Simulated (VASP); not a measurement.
Calculation: PBEsol GGA, VASP's PBE PAW potentials (set 64) (plane waves; VASP).

Gaps are without spin-orbit coupling.

### Question
Order these relaxed crystals by band gap, smallest first: TlBiS2, R-3m (166); NaCl, Fm-3m (225); Cs2O, R-3m (166); CsCdF3, Pm-3m (221).

### Answer
TlBiS2, R-3m (166) (0.16 eV), Cs2O, R-3m (166) (1.02 eV), CsCdF3, Pm-3m (221) (3.18 eV), NaCl, Fm-3m (225) (5.03 eV)
